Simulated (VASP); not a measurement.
OSZICAR of a VASP run on ZrS2 (1T layered):

File OSZICAR:
```
...
RMM:  14    -0.216427238206E+01   -0.25278E-07   -0.13885E-05  1460   0.322E-04
RMM:  15    -0.216427237162E+01    0.10444E-07   -0.82940E-06  1367   0.268E-04
RMM:  16    -0.216427237855E+01   -0.69280E-08   -0.37174E-06  1266   0.242E-04
RMM:  17    -0.216427237488E+01    0.36680E-08   -0.22635E-06  1208   0.230E-04
RMM:  18    -0.216427237739E+01   -0.25108E-08   -0.11000E-06  1171   0.225E-04
RMM:  19    -0.216427237515E+01    0.22343E-08   -0.75495E-07  1145   0.221E-04
 Linear response to external field (no local field effect), progress :
  Direction:   2
       N       E                     dE             d eps       ncg     rms          rms(c)
RMM:   1    -0.278571770684E+01   -0.27857E+01   -0.18555E+01  2016   0.665E+00
RMM:   2    -0.312358256578E+01   -0.33786E+00   -0.26857E-01  1816   0.161E+00
RMM:   3    -0.314053366467E+01   -0.16951E-01   -0.10821E-01  2079   0.610E-01
RMM:   4    -0.314200292510E+01   -0.14693E-02   -0.13705E-02  2157   0.227E-01
RMM:   5    -0.314241668479E+01   -0.41376E-03   -0.40089E-03  2190   0.944E-02
RMM:   6    -0.314246374878E+01   -0.47064E-04   -0.56635E-04  2174   0.401E-02
RMM:   7    -0.314247992467E+01   -0.16176E-04   -0.15675E-03  2200   0.185E-02
RMM:   8    -0.314248220476E+01   -0.22801E-05   -0.54791E-04  2174   0.911E-03
RMM:   9    -0.314248275286E+01   -0.54810E-06   -0.62635E-04  2181   0.474E-03
RMM:  10    -0.314248321327E+01   -0.46042E-06   -0.19046E-04  2121   0.256E-03
RMM:  11    -0.314248318868E+01    0.24598E-07   -0.15904E-04  1985   0.143E-03
RMM:  12    -0.314248330519E+01   -0.11652E-06   -0.65562E-05  1766   0.893E-04
RMM:  13    -0.314248327469E+01    0.30505E-07   -0.46480E-05  1599   0.623E-04
RMM:  14    -0.314248331229E+01   -0.37598E-07   -0.22322E-05  1456   0.483E-04
RMM:  15    -0.314248329801E+01    0.14275E-07   -0.17098E-05  1330   0.411E-04
RMM:  16    -0.314248331290E+01   -0.14889E-07   -0.87034E-06  1248   0.376E-04
RMM:  17    -0.314248330670E+01    0.62000E-08   -0.75327E-06  1186   0.357E-04
RMM:  18    -0.314248331313E+01   -0.64254E-08   -0.44805E-06  1150   0.348E-04
RMM:  19    -0.314248331162E+01    0.15049E-08   -0.41537E-06  1111   0.343E-04
 Linear response to external field (no local field effect), progress :
  Direction:   3
       N       E                     dE             d eps       ncg     rms          rms(c)
RMM:   1    -0.153376108133E+01   -0.15338E+01   -0.87517E+00  1986   0.615E+00
RMM:   2    -0.170243537302E+01   -0.16867E+00   -0.94932E-02  1740   0.126E+00
RMM:   3    -0.171029785553E+01   -0.78625E-02   -0.27084E-02  1953   0.406E-01
RMM:   4    -0.171103694996E+01   -0.73909E-03   -0.41973E-03  2048   0.140E-01
RMM:   5    -0.171114324238E+01   -0.10629E-03   -0.74804E-04  2066   0.541E-02
RMM:   6    -0.171116241488E+01   -0.19172E-04    0.69226E-06  2011   0.224E-02
RMM:   7    -0.171116687273E+01   -0.44579E-05    0.31973E-05  2028   0.103E-02
RMM:   8    -0.171116783631E+01   -0.96358E-06    0.18607E-05  1940   0.484E-03
RMM:   9    -0.171116846960E+01   -0.63329E-06    0.15616E-05  1930   0.248E-03
RMM:  10    -0.171116857420E+01   -0.10460E-06    0.18761E-06  1905   0.130E-03
RMM:  11    -0.171116870897E+01   -0.13477E-06    0.94795E-06  1750   0.731E-04
RMM:  12    -0.171116872250E+01   -0.13534E-07    0.67912E-07  1511   0.478E-04
RMM:  13    -0.171116875492E+01   -0.32415E-07    0.39005E-06  1372   0.357E-04
RMM:  14    -0.171116875563E+01   -0.71661E-09    0.51351E-07  1284   0.288E-04
RMM:  15    -0.171116876372E+01   -0.80869E-08    0.11067E-06  1154   0.259E-04
RMM:  16    -0.171116876173E+01    0.19867E-08    0.27144E-08  1087   0.245E-04
 Linear response to external field, progress :
  Direction:   1
       N       E                     dE             d eps       ncg     rms          rms(c)
RMM:   1    -0.234225548652E+01   -0.23423E+01   -0.15178E+01  4223   0.659E+00
RMM:   2    -0.263797166134E+01   -0.29572E+00   -0.21709E-01  3850   0.159E+00    0.233E+00
RMM:   3    -0.251990871128E+01    0.11806E+00   -0.31535E-01  4051   0.231E+00    0.114E+00
RMM:   4    -0.254402609477E+01   -0.24117E-01   -0.16517E-01  4067   0.178E+00    0.366E-01
RMM:   5    -0.256689748908E+01   -0.22871E-01   -0.26498E-02  4056   0.607E-01    0.738E-02
RMM:   6    -0.256783576296E+01   -0.93827E-03   -0.79257E-03  4278   0.262E-01    0.392E-02
RMM:   7    -0.256940863389E+01   -0.15729E-02   -0.42166E-03  4350   0.126E-01    0.145E-02
RMM:   8    -0.256939680809E+01    0.11826E-04   -0.18233E-03  4645   0.555E-02    0.810E-03
RMM:   9    -0.256958305553E+01   -0.18625E-03   -0.10643E-03  4526   0.263E-02    0.253E-03
RMM:  10    -0.256957361460E+01    0.94409E-05   -0.54176E-04  4802   0.124E-02    0.227E-03
RMM:  11    -0.256960710236E+01   -0.33488E-04   -0.30581E-04  4591   0.654E-03    0.939E-04
RMM:  12    -0.256961600174E+01   -0.88994E-05   -0.15598E-04  4773   0.349E-03    0.386E-04
RMM:  13    -0.256961719601E+01   -0.11943E-05   -0.90538E-05  4962   0.182E-03    0.281E-04
RMM:  14    -0.256962327093E+01   -0.60749E-05   -0.49171E-05  4732   0.108E-03    0.278E-05
RMM:  15    -0.256962404337E+01   -0.77245E-06   -0.27968E-05  4680   0.645E-04    0.233E-05
RMM:  16    -0.256962494434E+01   -0.90096E-06   -0.15000E-05  4310   0.450E-04    0.616E-06
 Linear response to external field, progress :
  Direction:   2
       N       E                     dE             d eps       ncg     rms          rms(c)
RMM:   1    -0.235427624146E+01   -0.23543E+01   -0.15298E+01  4280   0.656E+00
RMM:   2    -0.263758472043E+01   -0.28331E+00   -0.21648E-01  3922   0.158E+00    0.233E+00
RMM:   3    -0.252009949344E+01    0.11749E+00   -0.31708E-01  4138   0.231E+00    0.114E+00
RMM:   4    -0.254398261704E+01   -0.23883E-01   -0.16149E-01  4145   0.176E+00    0.367E-01
RMM:   5    -0.256696269782E+01   -0.22980E-01   -0.15551E-02  4113   0.600E-01    0.739E-02
RMM:   6    -0.256777654921E+01   -0.81385E-03   -0.51987E-03  4398   0.258E-01    0.390E-02
RMM:   7    -0.256938097441E+01   -0.16044E-02   -0.24932E-03  4473   0.126E-01    0.140E-02
RMM:   8    -0.256940482897E+01   -0.23855E-04   -0.14590E-03  4808   0.545E-02    0.838E-03
RMM:   9    -0.256960387555E+01   -0.19905E-03   -0.69508E-04  4607   0.258E-02    0.239E-03
RMM:  10    -0.256957121467E+01    0.32661E-04   -0.41073E-04  4896   0.123E-02    0.263E-03
RMM:  11    -0.256960908268E+01   -0.37868E-04   -0.19543E-04  4647   0.663E-03    0.107E-03
RMM:  12    -0.256961226966E+01   -0.31870E-05   -0.11520E-04  4957   0.342E-03    0.581E-04
RMM:  13    -0.256961394411E+01   -0.16744E-05   -0.62309E-05  4965   0.189E-03    0.401E-04
RMM:  14    -0.256962181421E+01   -0.78701E-05   -0.35194E-05  4753   0.121E-03    0.720E-05
RMM:  15    -0.256962022623E+01    0.15880E-05   -0.21208E-05  4934   0.733E-04    0.738E-05
RMM:  16    -0.256962125344E+01   -0.10272E-05   -0.12332E-05  4536   0.523E-04    0.326E-05
RMM:  17    -0.256962297626E+01   -0.17228E-05   -0.73290E-06  4480   0.446E-04    0.422E-05
RMM:  18    -0.256962201797E+01    0.95829E-06   -0.46720E-06  3990   0.383E-04    0.203E-05
RMM:  19    -0.256962236321E+01   -0.34524E-06   -0.31003E-06  3495   0.347E-04    0.945E-06
 Linear response to external field, progress :
  Direction:   3
       N       E                     dE             d eps       ncg     rms          rms(c)
RMM:   1    -0.153376108133E+01   -0.15338E+01   -0.87517E+00  1986   0.615E+00
RMM:   2    -0.170243568190E+01   -0.16867E+00   -0.94935E-02  1740   0.126E+00    0.304E+00
RMM:   3    -0.121676678423E+01    0.48567E+00   -0.15038E+00  1693   0.417E+00    0.108E+00
RMM:   4    -0.120406713587E+01    0.12700E-01   -0.10760E-01  1734   0.119E+00    0.617E-01
RMM:   5    -0.121523682233E+01   -0.11170E-01   -0.21944E-02  1608   0.711E-01    0.137E-01
RMM:   6    -0.122088382101E+01   -0.56470E-02   -0.50390E-03  1910   0.238E-01    0.143E-01
RMM:   7    -0.122219487069E+01   -0.13110E-02   -0.12283E-03  1753   0.138E-01    0.347E-02
RMM:   8    -0.122342753943E+01   -0.12327E-02    0.21461E-04  1970   0.611E-02    0.167E-02
RMM:   9    -0.122376719072E+01   -0.33965E-03   -0.10654E-03  1998   0.377E-02    0.660E-03
RMM:  10    -0.122381356800E+01   -0.46377E-04   -0.30498E-04  2110   0.181E-02    0.417E-03
RMM:  11    -0.122384964808E+01   -0.36080E-04   -0.18634E-04  1964   0.112E-02    0.205E-03
RMM:  12    -0.122383073087E+01    0.18917E-04   -0.21048E-04  2054   0.618E-03    0.773E-04
RMM:  13    -0.122382121238E+01    0.95185E-05   -0.74729E-05  2168   0.322E-03    0.315E-04
RMM:  14    -0.122381020064E+01    0.11012E-04    0.51859E-05  2172   0.172E-03    0.588E-05
RMM:  15    -0.122381875731E+01   -0.85567E-05   -0.75546E-05  2024   0.927E-04    0.125E-04
RMM:  16    -0.122381320085E+01    0.55565E-05   -0.28116E-05  1996   0.588E-04    0.545E-05
RMM:  17    -0.122381348284E+01   -0.28199E-06    0.19925E-05  1904   0.391E-04    0.341E-05
RMM:  18    -0.122381393923E+01   -0.45638E-06   -0.37708E-06  1539   0.295E-04    0.400E-05
RMM:  19    -0.122381373939E+01    0.19984E-06   -0.34937E-06  1262   0.238E-04    0.680E-06
```

### Question
Which electronic solver shows in the log?

### Answer
The lines shown are labelled RMM, but they belong to the linear response to an electric field, so they don't tell the ground state's solver. The INCAR had ALGO = Normal, which is blocked Davidson for the ground state.

### Question
Can the final energy be trusted as converged?

### Answer
The ground state reached self-consistency. The E in the lines shown belongs to the field response and is not the total energy. The run had EDIFF = 1E-8, NELM = 100 (LDA (Ceperley-Alder, Perdew-Zunger), plane waves, VASP's LDA PAW potentials (set 64)).

The compound is ZrS2 in the 1T layered structure. It was relaxed first, which changed the volume by -6 %.
